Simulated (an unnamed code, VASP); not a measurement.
# TeWSe in two plane-wave programs, part 2 of 3

Wanted: the spread between two codes on one cell, functional and k mesh. The cell is taken from a series of runs on this material, whose earlier steps may have relaxed, scaled, displaced or heated it; both programs get it as it stands.

VASP 6.6.1 and the unnamed code.

So far: Starting point; the unnamed code: zone-centre phonons, PBEsol, pair 1.

## (3) VASP: zone-centre phonons, PBEsol, pair 1

Level of this step: PBEsol, no spin polarisation; plane waves and PAW (W, Se, Te) (VASP).

The same cell, functional and mesh now go to VASP, with its own data sets.

Lines of VASP's logs that name or quote its potential files are left out.

Contents of INCAR:

```
SYSTEM = TeWSe
PREC = Accurate
ENCUT = 600
EDIFF = 1E-08
NELM = 120
ISMEAR = 0
SIGMA = 0.01
LREAL = .FALSE.
ALGO = Normal
GGA = PS
NBANDS = 15
LASPH = .TRUE.
LORBIT = 11
LWAVE = .FALSE.
LCHARG = .FALSE.
ISIF = 2
IBRION = 8
GGA_COMPAT = .FALSE.
EFERMI = MIDGAP
NELMDL = -8
KPAR = 2
```

Contents of POSCAR:

```
TeWSe
1.0
    3.5503965401      0.0000000000      0.0000000000
   -1.7751982700      2.9283177116      0.0000000000
    0.0000000000      0.0000000000     30.4000000000
W Se Te
1 1 1
Direct
    0.3307524738      0.6615049475      0.3305470905
    0.6679852484      0.3359704968      0.3827499076
    0.6679289444      0.3358578887      0.2702556335
```

Contents of KPOINTS:

```
Automatic mesh
0
Gamma
9 9 1
0 0 0
```

Potentials, in the order of the species: W, Se and Te (PBE family, release 64).

Started as:

```console
$ mpirun -np 2 vasp_std
```

Numbers of over 12 decimals in the logs are rounded to 6 here.

Log:

```text
[banner, memory and clock lines left out]
running    2 mpi-ranks, on    1 nodes
 distrk:  each k-point on    1 cores,    2 groups
 distr:  one band on    1 cores,    1 groups

 POSCAR found type information on POSCAR W SeTe
 POSCAR found :  3 types and       3 ions
|                                                                             |
|               ----> ADVICE to this user running VASP <----                  |
|                                                                             |
|     You enforced a specific xc type in the INCAR file but a different       |
|     [... a line on the potential file left out ...]
|     I HOPE YOU KNOW WHAT YOU ARE DOING!                                     |
|                                                                             |

 LDA part: xc-table for (Slater+PW92), standard interpolation
 POSCAR, INCAR and KPOINTS ok, starting setup
 FFT: planning ... GRIDC
 FFT: planning ... GRID_SOFT
 FFT: planning ... GRID
 WAVECAR not read
 entering main loop
       N       E                     dE             d eps       ncg     rms          rms(c)
DAV:   1     0.130921477560E+03    0.13092E+03   -0.56349E+03   750   0.916E+02
DAV:   2    -0.618378044588E+01   -0.13711E+03   -0.12786E+03  1257   0.152E+02
DAV:   3    -0.225281420650E+02   -0.16344E+02   -0.15890E+02  1065   0.639E+01
DAV:   4    -0.229834635856E+02   -0.45532E+00   -0.45090E+00   964   0.135E+01
DAV:   5    -0.229943724959E+02   -0.10909E-01   -0.10904E-01  1125   0.191E+00
DAV:   6    -0.229945447812E+02   -0.17229E-03   -0.17228E-03  1052   0.213E-01
DAV:   7    -0.229945474828E+02   -0.27015E-05   -0.27015E-05  1159   0.240E-02
DAV:   8    -0.229945475245E+02   -0.41753E-07   -0.41651E-07  1077   0.254E-03    0.205E+01
DAV:   9    -0.222531958959E+02    0.74135E+00   -0.21867E+00  1153   0.101E+01    0.861E+00
DAV:  10    -0.221387146509E+02    0.11448E+00   -0.11933E+00   974   0.788E+00    0.466E+00
DAV:  11    -0.220342965033E+02    0.10442E+00   -0.19268E-01   925   0.358E+00    0.934E-01
DAV:  12    -0.220325532607E+02    0.17432E-02   -0.37333E-02  1023   0.117E+00    0.393E-01
DAV:  13    -0.220318007495E+02    0.75251E-03   -0.26790E-03  1002   0.378E-01    0.240E-01
DAV:  14    -0.220313653415E+02    0.43541E-03   -0.12217E-03   981   0.248E-01    0.790E-02
[...]
DAV:  24    -0.220318854855E+02   -0.29333E-05   -0.13274E-07   932   0.108E-03    0.114E-03
DAV:  25    -0.220318885546E+02   -0.30692E-05   -0.62577E-08   980   0.111E-03    0.456E-04
DAV:  26    -0.220318899058E+02   -0.13511E-05   -0.21319E-08   900   0.476E-04    0.672E-04
DAV:  27    -0.220318907593E+02   -0.85349E-06   -0.10035E-08   868   0.291E-04    0.107E-04
DAV:  28    -0.220318909522E+02   -0.19294E-06   -0.27382E-10   802   0.112E-04    0.131E-04
DAV:  29    -0.220318911168E+02   -0.16462E-06   -0.10700E-09   670   0.135E-04    0.379E-05
DAV:  30    -0.220318911369E+02   -0.20038E-07    0.37153E-10   802   0.831E-05    0.623E-05
DAV:  31    -0.220318911432E+02   -0.63342E-08    0.68764E-10   746   0.505E-05
   1 F= -.22031891E+02 E0= -.22031891E+02  d E =0.000000E+00
 Linear response reoptimize wavefunctions to high precision
DAV:   1    -0.220318911479E+02   -0.46680E-08    0.73340E-10   697   0.234E-05
DAV:   2    -0.220318911478E+02    0.48203E-10    0.75449E-10   774   0.100E-05
 Linear response DOF=           9
 Linear response progress:
  Degree of freedom:   1/  9
       N       E                     dE             d eps       ncg     rms          rms(c)
RMM:   1    -0.116973566320E+00   -0.11697E+00   -0.97651E-02  2136   0.173E+00
RMM:   2    -0.113475980920E+00    0.34976E-02   -0.30129E-03  1874   0.318E-01    0.141E-01
RMM:   3    -0.113120843054E+00    0.35514E-03   -0.21231E-04  1962   0.765E-02    0.838E-02
RMM:   4    -0.113041963142E+00    0.78880E-04   -0.24872E-04  1897   0.923E-02    0.103E-02
RMM:   5    -0.113067116012E+00   -0.25153E-04   -0.32342E-06  2185   0.113E-02    0.418E-03
RMM:   6    -0.113078539509E+00   -0.11423E-04   -0.49532E-07  2149   0.388E-03    0.761E-04
[...]
RMM:   3    -0.146984881713E+00    0.57688E-03   -0.37748E-04  1275   0.103E-01    0.935E-02
RMM:   4    -0.146907396250E+00    0.77485E-04   -0.27365E-04  1231   0.907E-02    0.316E-02
RMM:   5    -0.146998445642E+00   -0.91049E-04   -0.26360E-05  1298   0.296E-02    0.127E-02
RMM:   6    -0.147022380690E+00   -0.23935E-04   -0.27525E-06  1330   0.825E-03    0.553E-03
RMM:   7    -0.147039896698E+00   -0.17516E-04   -0.17051E-06  1271   0.669E-03    0.139E-03
RMM:   8    -0.147035341715E+00    0.45550E-05   -0.55471E-08  1323   0.127E-03    0.722E-04
RMM:   9    -0.147034086298E+00    0.12554E-05   -0.52029E-08  1316   0.906E-04    0.197E-04
RMM:  10    -0.147034806218E+00   -0.71992E-06   -0.50027E-09  1354   0.231E-04    0.120E-04
RMM:  11    -0.147034927591E+00   -0.12137E-06   -0.27530E-08  1348   0.390E-04    0.645E-05
RMM:  12    -0.147035015234E+00   -0.87643E-07   -0.36337E-08  1382   0.126E-04    0.322E-05
RMM:  13    -0.147034958124E+00    0.57110E-07   -0.52418E-08  1366   0.161E-04    0.222E-05
RMM:  14    -0.147034998005E+00   -0.39880E-07    0.20623E-08  1438   0.894E-05    0.129E-05
RMM:  15    -0.147034996287E+00    0.17173E-08    0.48350E-08  1478   0.743E-05    0.707E-06
 first order change of Fermi-energy  -0.26298E+00
[...]
RMM:   7    -0.725227848643E-01    0.17567E-05   -0.57755E-08  1371   0.723E-04    0.373E-04
RMM:   8    -0.725247781556E-01   -0.19933E-05   -0.10379E-08  1256   0.434E-04    0.116E-04
RMM:   9    -0.725245665212E-01    0.21163E-06   -0.90885E-10  1376   0.118E-04    0.312E-05
RMM:  10    -0.725242822417E-01    0.28428E-06    0.82628E-09  1286   0.429E-05    0.106E-05
RMM:  11    -0.725242409871E-01    0.41255E-07    0.10256E-08  1379   0.175E-05    0.437E-06
RMM:  12    -0.725242453874E-01   -0.44003E-08   -0.13930E-09  1314   0.953E-06    0.269E-06
 first order change of Fermi-energy   0.40946E-01
 force on displaced ion       2 direction 2 :  -0.000  -8.589  -0.669
 Linear response progress:
  Degree of freedom:   6/  9
       N       E                     dE             d eps       ncg     rms          rms(c)
RMM:   1    -0.124532242414E+00   -0.12453E+00    0.81721E-02  1727   0.156E+00
RMM:   2    -0.122899313996E+00    0.16329E-02   -0.28009E-03  1204   0.339E-01    0.235E-01
RMM:   3    -0.122739722445E+00    0.15959E-03   -0.40364E-04  1277   0.111E-01    0.191E-01
RMM:   4    -0.122762481268E+00   -0.22759E-04   -0.27495E-04  1239   0.703E-02    0.564E-02
RMM:   5    -0.122733048434E+00    0.29433E-04   -0.98107E-05  1208   0.526E-02    0.110E-02
RMM:   6    -0.122743955291E+00   -0.10907E-04   -0.49217E-06  1285   0.127E-02    0.333E-03
RMM:   7    -0.122745438436E+00   -0.14831E-05   -0.45154E-07  1320   0.317E-03    0.118E-03
RMM:   8    -0.122748023003E+00   -0.25846E-05   -0.44727E-08  1316   0.934E-04    0.595E-04
RMM:   9    -0.122753332798E+00   -0.53098E-05   -0.61401E-08  1261   0.923E-04    0.249E-04
RMM:  10    -0.122756859867E+00   -0.35271E-05   -0.34615E-08  1313   0.562E-04    0.167E-04
RMM:  11    -0.122760927423E+00   -0.40676E-05   -0.72882E-08  1375   0.663E-04    0.716E-05
RMM:  12    -0.122761206510E+00   -0.27909E-06    0.77863E-09  1448   0.329E-04    0.464E-05
RMM:  13    -0.122761398802E+00   -0.19229E-06   -0.16289E-07  1430   0.127E-04    0.286E-05
RMM:  14    -0.122761534728E+00   -0.13593E-06    0.24312E-08  1410   0.148E-04    0.118E-05
RMM:  15    -0.122761528210E+00    0.65182E-08   -0.66418E-08  1425   0.424E-05    0.841E-06
 first order change of Fermi-energy   0.14618E+01
 force on displaced ion       2 direction 3 :  -0.000  -0.670 -14.747
 Linear response progress:
  Degree of freedom:   7/  9
       N       E                     dE             d eps       ncg     rms          rms(c)
RMM:   1    -0.378576540063E-01   -0.37858E-01    0.18133E-02  2919   0.999E-01
RMM:   2    -0.373166927479E-01    0.54096E-03   -0.14341E-03  2042   0.255E-01    0.735E-02
RMM:   3    -0.373199299722E-01   -0.32372E-05   -0.74139E-05  1995   0.513E-02    0.444E-02
RMM:   4    -0.373269390417E-01   -0.70091E-05   -0.14043E-05  2098   0.223E-02    0.128E-02
RMM:   5    -0.373260373865E-01    0.90166E-06   -0.10980E-06  2191   0.631E-03    0.299E-03
RMM:   6    -0.373129854154E-01    0.13052E-04   -0.26071E-07  2092   0.298E-03    0.638E-04
RMM:   7    -0.373130379634E-01   -0.52548E-07   -0.73526E-09  2240   0.473E-04    0.557E-04
RMM:   8    -0.373130246014E-01    0.13362E-07   -0.15611E-08  2207   0.189E-04    0.106E-04
RMM:   9    -0.373129185926E-01    0.10601E-06   -0.55446E-09  2256   0.545E-05    0.355E-05
RMM:  10    -0.373128621247E-01    0.56468E-07   -0.15691E-08  2245   0.204E-05    0.176E-05
RMM:  11    -0.373128289478E-01    0.33177E-07   -0.19238E-08  2198   0.116E-05    0.429E-06
RMM:  12    -0.373128249271E-01    0.40207E-08   -0.18160E-08  2147   0.515E-06    0.171E-06
 first order change of Fermi-energy  -0.28244E-03
 force on displaced ion       3 direction 1 :  -7.096  -0.002   0.001
 Linear response progress:
  Degree of freedom:   8/  9
       N       E                     dE             d eps       ncg     rms          rms(c)
RMM:   1    -0.366711192829E-01   -0.36671E-01    0.13543E-02  1740   0.983E-01
RMM:   2    -0.360660479905E-01    0.60507E-03   -0.13490E-03  1235   0.248E-01    0.721E-02
RMM:   3    -0.360643773025E-01    0.16707E-05   -0.67113E-05  1219   0.496E-02    0.433E-02
RMM:   4    -0.360646317732E-01   -0.25447E-06   -0.12369E-05  1292   0.213E-02    0.136E-02
RMM:   5    -0.360630569092E-01    0.15749E-05   -0.18395E-06  1306   0.816E-03    0.416E-03
RMM:   6    -0.360577661796E-01    0.52907E-05   -0.58240E-07  1289   0.344E-03    0.189E-03
RMM:   7    -0.360509089690E-01    0.68572E-05   -0.72283E-08  1311   0.152E-03    0.510E-04
RMM:   8    -0.360507244226E-01    0.18455E-06   -0.66173E-10  1403   0.247E-04    0.401E-04
RMM:   9    -0.360507166963E-01    0.77263E-08    0.10166E-09  1331   0.126E-04    0.598E-05
 first order change of Fermi-energy   0.10762E-02
 force on displaced ion       3 direction 2 :  -0.000  -7.380   0.531
 Linear response progress:
  Degree of freedom:   9/  9
       N       E                     dE             d eps       ncg     rms          rms(c)
RMM:   1    -0.887388922837E-01   -0.88739E-01    0.49340E-02  1805   0.109E+00
RMM:   2    -0.877838259345E-01    0.95507E-03   -0.23332E-03  1213   0.297E-01    0.210E-01
RMM:   3    -0.875927335655E-01    0.19109E-03   -0.49597E-04  1224   0.126E-01    0.181E-01
RMM:   4    -0.875646968305E-01    0.28037E-04   -0.18226E-04  1272   0.591E-02    0.824E-02
RMM:   5    -0.875623844676E-01    0.23124E-05   -0.63754E-05  1233   0.463E-02    0.140E-02
RMM:   6    -0.875657759611E-01   -0.33915E-05   -0.31538E-06  1316   0.106E-02    0.753E-03
RMM:   7    -0.875698512764E-01   -0.40753E-05   -0.15930E-06  1269   0.636E-03    0.323E-03
RMM:   8    -0.875719476013E-01   -0.20963E-05   -0.33924E-08  1312   0.145E-03    0.167E-03
RMM:   9    -0.875749266973E-01   -0.29791E-05   -0.44827E-08  1290   0.116E-03    0.614E-04
RMM:  10    -0.875784692601E-01   -0.35426E-05   -0.10732E-08  1328   0.605E-04    0.261E-04
RMM:  11    -0.875818749486E-01   -0.34057E-05    0.55780E-08  1382   0.596E-04    0.113E-04
RMM:  12    -0.875837890377E-01   -0.19141E-05    0.16470E-07  1461   0.443E-04    0.109E-04
RMM:  13    -0.875843775627E-01   -0.58853E-06    0.18075E-07  1474   0.331E-04    0.427E-05
RMM:  14    -0.875843880618E-01   -0.10499E-07   -0.91155E-08  1480   0.166E-04    0.306E-05
RMM:  15    -0.875844185351E-01   -0.30473E-07   -0.16351E-07  1485   0.980E-05    0.152E-05
RMM:  16    -0.875844214240E-01   -0.28889E-08   -0.90710E-08  1459   0.531E-05    0.932E-06
 first order change of Fermi-energy  -0.11938E+01
 force on displaced ion       3 direction 3 :   0.000   0.531 -13.896
 Linear response finished
```

Parts of OUTCAR (step 3):

```text
ion  position               nearest neighbor table
   1  0.331  0.662  0.331-   2 2.53   2 2.56   2 2.56   3 2.69   3 2.72   3 2.72
   2  0.668  0.336  0.383-   1 2.53   1 2.56   1 2.56
   3  0.668  0.336  0.270-   1 2.69   1 2.72   1 2.72

  LATTYP: Found a base centered orthorhombic cell.
 ALAT       =     3.5503965401
 B/A-ratio  =     1.6495721977
 C/A-ratio  =     8.5624238466

 Subroutine GETGRP returns: Found  2 space group operations
 (whereof  2 operations were pure point group operations)

The static configuration has the point symmetry C_1h.

 Found     25 irreducible k-points:

   k-points           NKPTS =     25   k-points in BZ     NKDIM =     25   number of bands    NBANDS=     15

   dimension x,y,z NGX =    28 NGY =   28 NGZ =  250
   dimension x,y,z NGXF=    56 NGYF=   56 NGZF=  500

   ENCUT  =  600.0 eV  44.10 Ry    6.64 a.u.   7.09  6.84 60.72*2*pi/ulx,y,z

   NELECT =      18.0000    total number of electrons

 k-points in reciprocal lattice and weights: Automatic mesh
   0.00000000  0.00000000  0.00000000       0.012
   0.11111111  0.00000000  0.00000000       0.049
   0.22222222  0.00000000  0.00000000       0.049
   0.33333333  0.00000000  0.00000000       0.049
   0.44444444  0.00000000  0.00000000       0.049
   0.00000000  0.11111111  0.00000000       0.025
   0.11111111  0.11111111  0.00000000       0.049
   0.22222222  0.11111111  0.00000000       0.049
   0.33333333  0.11111111  0.00000000       0.049
[...]
0.00000000  0.44444444  0.00000000       0.025
   0.11111111  0.44444444  0.00000000       0.025

 average (electrostatic) potential at core
       1 -47.9937       2 -60.6114       3 -96.6361

  Total       -3.0785207     -0.7881076     -0.1341513     -0.0000000      0.0022333      0.0000000
  in kB      -15.6057276     -3.9950983     -0.6800438     -0.0000000      0.0113211      0.0000000
  external PRESSURE =      -6.7602899 kB  Pullay stress =       0.0000000 kB

  energy-cutoff  :      600.00
  volume of cell :      316.06
      direct lattice vectors                 reciprocal lattice vectors
     3.550396540  0.000000000  0.000000000     0.281658679  0.170746500  0.000000000
    -1.775198270  2.928317712  0.000000000     0.000000000  0.341493000  0.000000000
     0.000000000  0.000000000 30.400000000     0.000000000  0.000000000  0.032894737

 POSITION                                       TOTAL-FORCE (eV/Angst)
 -----------------------------------------------------------------------------------
      0.00000      1.93710     10.04863         0.000000      0.001953     -0.011206
      1.77520      0.98383     11.63560        -0.000000     -0.000341     -0.031735
      1.77520      0.98350      8.21577        -0.000000     -0.001611      0.042941
 -----------------------------------------------------------------------------------
    total drift:                                0.000000     -0.000137     -0.000013

 Eigenvectors and eigenvalues of the dynamical matrix
 ----------------------------------------------------

   1 f  =    8.285613 THz    52.060045 2PiTHz  276.378315 cm-1    34.266528 meV
             X         Y         Z           dx          dy          dz
      0.000000  1.937097 10.048632    -0.000000   -0.048698   -0.655776
      1.775198  0.983828 11.635597     0.000000    0.080450    0.714439
      1.775198  0.983499  8.215771     0.000000   -0.004844    0.225094

   2 f  =    6.739591 THz    42.346100 2PiTHz  224.808563 cm-1    27.872697 meV
             X         Y         Z           dx          dy          dz
      0.000000  1.937097 10.048632     0.000000    0.671460   -0.108377
      1.775198  0.983828 11.635597    -0.000000   -0.653982   -0.030639
      1.775198  0.983499  8.215771    -0.000000   -0.291505    0.154238

   3 f  =    6.518175 THz    40.954902 2PiTHz  217.422915 cm-1    26.956994 meV
             X         Y         Z           dx          dy          dz
      0.000000  1.937097 10.048632    -0.682114    0.000000   -0.000000
      1.775198  0.983828 11.635597     0.670880   -0.000000   -0.000000
      1.775198  0.983499  8.215771     0.290931   -0.000000    0.000000

   4 f  =    6.073665 THz    38.161962 2PiTHz  202.595651 cm-1    25.118648 meV
             X         Y         Z           dx          dy          dz
      0.000000  1.937097 10.048632     0.000000   -0.106671   -0.293028
      1.775198  0.983828 11.635597    -0.000000    0.137564   -0.535062
      1.775198  0.983499  8.215771    -0.000000    0.019725    0.772756

   5 f  =    4.178004 THz    26.251173 2PiTHz  139.363212 cm-1    17.278828 meV
             X         Y         Z           dx          dy          dz
      0.000000  1.937097 10.048632    -0.000000   -0.254004   -0.037749
      1.775198  0.983828 11.635597    -0.000000   -0.587088    0.006682
      1.775198  0.983499  8.215771     0.000000    0.766632    0.040193

   6 f  =    4.121263 THz    25.894662 2PiTHz  137.470553 cm-1    17.044169 meV
             X         Y         Z           dx          dy          dz
      0.000000  1.937097 10.048632     0.252721   -0.000000   -0.000000
      1.775198  0.983828 11.635597     0.589621   -0.000000    0.000000
      1.775198  0.983499  8.215771    -0.767124    0.000000    0.000000

   7 f/i=    0.000282 THz     0.001769 2PiTHz    0.009393 cm-1     0.001165 meV
             X         Y         Z           dx          dy          dz
      0.000000  1.937097 10.048632    -0.000000   -0.584814   -0.358985
      1.775198  0.983828 11.635597    -0.000000   -0.383291   -0.235280
      1.775198  0.983499  8.215771    -0.000000   -0.487234   -0.299094

   8 f/i=    0.000380 THz     0.002389 2PiTHz    0.012681 cm-1     0.001572 meV
             X         Y         Z           dx          dy          dz
      0.000000  1.937097 10.048632     0.686188   -0.000000   -0.000000
      1.775198  0.983828 11.635597     0.449742   -0.000000   -0.000000
      1.775198  0.983499  8.215771     0.571733   -0.000000   -0.000000

   9 f/i=    0.000696 THz     0.004374 2PiTHz    0.023219 cm-1     0.002879 meV
             X         Y         Z           dx          dy          dz
      0.000000  1.937097 10.048632    -0.000000    0.358979   -0.584852
      1.775198  0.983828 11.635597    -0.000000    0.235216   -0.383334
      1.775198  0.983499  8.215771    -0.000000    0.299151   -0.487154

 ELASTIC MODULI CONTR FROM IONIC RELAXATION (kBar)
 Direction    XX          YY          ZZ          XY          YZ          ZX
 --------------------------------------------------------------------------------
 XX         -93.7197    -52.9561   -192.6724     -0.0000      0.8961      0.0000
 YY         -52.9561    -85.5548   -177.1154     -0.0000     -2.9426     -0.0000
 ZZ        -192.6724   -177.1154   -479.9239     -0.0000      0.4678      0.0000
 XY          -0.0000     -0.0000     -0.0000     -6.1549     -0.0000      3.2388
 YZ           0.8961     -2.9426      0.4678     -0.0000   -226.8838     -0.0000
 ZX           0.0000     -0.0000      0.0000      3.2388     -0.0000   -194.2906
 --------------------------------------------------------------------------------
```

## (4) Comparison

Known differences besides the potentials themselves: fixed occupations in the unnamed code, narrow Gaussian smearing in VASP; the unnamed code cuts the interaction across the vacuum, VASP repeats the sheet without a dipole correction; the data sets hold 46 valence electrons in the unnamed code (on its PAW soft_1 files) and 18 in VASP; the cutoff is 420 eV in the unnamed code and 600 eV in VASP; the unnamed code makes its cores anew for this functional, VASP keeps those of its PBE data sets. Total energies have different zeros and are not compared.

Both answers:

```tsv
quantity	unnamed code	VASP	difference
optical mode 1 (cm⁻¹)	137.6	137.5	+0.06 %
optical mode 2 (cm⁻¹)	139.5	139.4	+0.08 %
optical mode 3 (cm⁻¹)	201.5	202.6	-0.56 %
optical mode 4 (cm⁻¹)	217.3	217.4	-0.07 %
optical mode 5 (cm⁻¹)	224.7	224.8	-0.06 %
optical mode 6 (cm⁻¹)	275.9	276.4	-0.17 %
```

Modes are paired by rising frequency, not by their patterns, so a pair may set unlike modes beside each other; they are those without the splitting of longitudinal modes. Where the cell holds vacuum, a pressure given here is an average over it and none of the material.

(Continued in part 3 of 3.)

[Lines on the potential files, build, host, timing and source positions are cut from VASP's logs without a mark.]

[Logs are printed without paths, hosts, clocks, repeated set-up lines and the standing remarks that a program may print on its own settings, such as how far it seeks lower states.]

[Hosts, paths, dates, database ids (printed as entryN), source tags and the programs' standing remarks are cut or masked in the printed files.]

[VASP runs that did not converge can be left out without a line of their own.]
